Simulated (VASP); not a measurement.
# GePd (Pm-3m) in VASP: a series of runs, part 2 of 2

VASP 6.6.1. Earlier steps stand in the parts before.

### Step 3. Single point, PBE

INCAR

```
PREC = Accurate ; ENCUT = 500
EDIFF = 1E-6 ; ISMEAR = 0
SIGMA = 0.014 ; LREAL = F
LASPH = T ; NELM = 120
ALGO = Normal ; ISIF = 2
LWAVE = F ; LCHARG = F
GGA = PE ; NBANDS = 19
GGA_COMPAT = F
```

KPOINTS

```
regular mesh
0
Gamma
  8 8 8
```

POSCAR

```
GePd
1.0
    3.1716700000      0.0000000000      0.0000000000
    0.0000000000      3.1716700000      0.0000000000
    0.0000000000      0.0000000000      3.1716700000
Ge Pd
1 1
Direct
    0.0000000000      0.0000000000      0.0000000000
    0.5000000000      0.5000000000      0.5000000000
```

Potentials or basis: VASP PAW PBE potentials, release 64 (Ge_d, Pd).

Run with:

```sh
> cat potpaw_PBE.64/Ge_d/POTCAR potpaw_PBE.64/Pd/POTCAR > POTCAR
> mpirun -np 1 vasp_std > vasp.out
```

OUTCAR:

```text
PREC = Accurate
   ENCUT = 500
   EDIFF = 1E-6
   ISMEAR = 0
   LREAL = F
   LASPH = T
   NELM = 120
   ISIF = 2
   GGA = PE

 ion  position               nearest neighbor table
   1  0.000  0.000  0.000-   2 2.75   2 2.75   2 2.75   2 2.75   2 2.75   2 2.75   2 2.75   2 2.75

   2  0.500  0.500  0.500-   1 2.75   1 2.75   1 2.75   1 2.75   1 2.75   1 2.75   1 2.75   1 2.75

  LATTYP: Found a simple cubic cell.
 ALAT       =     3.1716700000

  Lattice vectors:

 A1 = (   3.1716700000,   0.0000000000,   0.0000000000)
 A2 = (   0.0000000000,   3.1716700000,   0.0000000000)
 A3 = (   0.0000000000,   0.0000000000,   3.1716700000)

Analysis of symmetry for initial positions (statically):
=====================================================================
 Subroutine PRICEL returns:
 Original cell was already a primitive cell.

 Routine SETGRP: Setting up the symmetry group for a
 simple cubic supercell.

 Subroutine GETGRP returns: Found 48 space group operations
 (whereof 48 operations were pure point group operations)
 out of a pool of 48 trial point group operations.

The static configuration has the point symmetry O_h .

Analysis of symmetry for dynamics (positions and initial velocities):
=====================================================================
 Subroutine PRICEL returns:
 Original cell was already a primitive cell.

 Routine SETGRP: Setting up the symmetry group for a
 simple cubic supercell.

 Subroutine GETGRP returns: Found 48 space group operations
 (whereof 48 operations were pure point group operations)
 out of a pool of 48 trial point group operations.

The dynamic configuration has the point symmetry O_h .

 Subroutine INISYM returns: Found 48 space group operations
 (whereof 48 operations are pure point group operations),
 and found     1 'primitive' translations

[... 105 lines left out ...]
   NELECT =      24.0000    total number of electrons
   NUPDOWN=      -1.0000    fix difference up-down
   EMIN   =  10.00;   EMAX   =-10.00  energy-range for DOS
   EFERMI =   0.00;   METHOD = LEGACY
   ISMEAR =     0;   SIGMA  =   0.01  broadening in eV -4-tet -1-fermi 0-gaus
   EFERMI_NEDOS =   21; number of points for ismear=-14 and -15
   IALGO  =     38    algorithm
   IMIX   =      4    mixing-type and parameters
     AMIX     =   0.40;   BMIX     =  1.00
     AMIX_MAG =   1.60;   BMIX_MAG =  1.00
  volume/ion in A,a.u.               =      15.95       107.65
  Fermi-wavevector in a.u.,A,eV,Ry     =   1.488872  2.813559 30.160561  2.216739
  Thomas-Fermi vector in A             =   2.601852
   LORBIT       =      0    0 simple, 1 ext, 2 COOP (PROOUT), +10 PAW based schemes
   GGA     = PE    functional components
   LHFCALC =     F    Hartree Fock is set to
   AEXX    =    0.0000 exact exchange contribution
   IVDW    =     0    specifies the selected vdW correction
   LEPSILON=     F    determine dielectric tensor
   LRPA    =     F    only Hartree local field effects (RPA)
 non-spin polarized calculation
 Gauss-broadening in eV      SIGMA  =   0.01
  energy-cutoff  :      500.00
  volume of cell :       31.91
 maximum number of plane-waves:       840
 NGX is ok and might be reduce to    24
   NGX = 11   NGY = 11   NGZ = 11

 number of electron      24.0000005 magnetization

 Free energy of the ion-electron system (eV)
  ---------------------------------------------------
  ext. energy  EPLUGINS =         0.00000000
  ---------------------------------------------------
  free energy    TOTEN  =       -10.23965224 eV

  energy without entropy =      -10.23950478  energy(sigma->0) =      -10.23957851

 E-fermi :   9.0540     XC(G=0): -12.4300

 val. band max:        8.9232091600   @ k =   0.5000   0.3750   0.1250
 cond. band min:       9.0607208707   @ k =   0.2500   0.2500   0.0000
 fundamental gap:      0.1375117108
 Fermi energy:         9.0540437629

 k-point     1 :       0.0000    0.0000    0.0000
  band No.  band energies     occupation
      1     -15.7349      2.00000
      2     -15.7349      2.00000
      3     -15.6836      2.00000
      4     -15.6836      2.00000
      5     -15.6836      2.00000
      6      -2.9836      2.00000
[... 505 lines left out ...]
      6       0.4746      2.00000
[... 11 lines left out ...]
     18      23.3019      0.00000
     19      23.6313      0.00000

 [... further k-points ...]
[... 5 lines left out ...]
  --------------------------------------------------------------------------------------
  -------------------------------------------------------------------------------------
  Total        0.0921137      0.0921137      0.0921137      0.0000000      0.0000000      0.0000000
  in kB        4.6256276      4.6256276      4.6256276      0.0000000      0.0000000      0.0000000
  external PRESSURE =       4.6256276 kB  Pullay stress =       0.0000000 kB

 VOLUME and BASIS-vectors are now :
 -----------------------------------------------------------------------------
  energy-cutoff  :      500.00
  volume of cell :       31.91
      direct lattice vectors                 reciprocal lattice vectors
     3.171670000  0.000000000  0.000000000     0.315291313  0.000000000  0.000000000
     0.000000000  3.171670000  0.000000000     0.000000000  0.315291313  0.000000000
     0.000000000  0.000000000  3.171670000     0.000000000  0.000000000  0.315291313

 POSITION                                       TOTAL-FORCE (eV/Angst)
 -----------------------------------------------------------------------------------
      0.00000      0.00000      0.00000         0.000000      0.000000      0.000000
      1.58584      1.58584      1.58584         0.000000      0.000000      0.000000
 -----------------------------------------------------------------------------------
    total drift:                                0.000000      0.000000     -0.000000

  FREE ENERGIE OF THE ION-ELECTRON SYSTEM (eV)
  ---------------------------------------------------
  free  energy   TOTEN  =       -10.2396522385 eV

  energy  without entropy=      -10.2395047778  energy(sigma->0) =      -10.23957851
```

OSZICAR:

```text
N       E                     dE             d eps       ncg     rms          rms(c)
DAV:   1     0.144135784974E+03    0.14414E+03   -0.12104E+04  1576   0.304E+03
DAV:   2     0.334733377719E+01   -0.14079E+03   -0.13513E+03  1350   0.502E+02
DAV:   3    -0.101804928298E+02   -0.13528E+02   -0.13414E+02  1467   0.995E+01
DAV:   4    -0.104537319232E+02   -0.27324E+00   -0.27311E+00  1495   0.138E+01
DAV:   5    -0.104593464740E+02   -0.56146E-02   -0.56143E-02  1517   0.222E+00    0.661E+00
DAV:   6    -0.102921182692E+02    0.16723E+00   -0.13705E+00  1441   0.788E+00    0.363E+00
DAV:   7    -0.102503369439E+02    0.41781E-01   -0.16761E-01  1632   0.392E+00    0.222E+00
DAV:   8    -0.102399970081E+02    0.10340E-01   -0.22969E-02  1617   0.133E+00    0.203E-01
DAV:   9    -0.102396956481E+02    0.30136E-03   -0.88887E-04  1736   0.453E-01    0.115E-01
DAV:  10    -0.102396495338E+02    0.46114E-04   -0.25756E-04  1784   0.273E-01    0.278E-02
DAV:  11    -0.102396513788E+02   -0.18450E-05   -0.15845E-05  1488   0.329E-02    0.503E-03
DAV:  12    -0.102396522385E+02   -0.85965E-06   -0.10792E-06   976   0.102E-02
   1 F= -.10239652E+02 E0= -.10239579E+02  d E =-.147461E-03
```

Wall time 6.2 s (1 thread of Intel Xeon 6975P-C (Granite Rapids), shared host); peak memory 0.14 GiB.

What came out:

| Quantity | Value |
| --- | --- |
| Free energy | -10.2397 eV |
| Pressure | 0.5 GPa |
| Band gap on the k mesh | zero (band 12 reaches 12.13 eV, above the bottom of band 13 at 8.16 eV) |
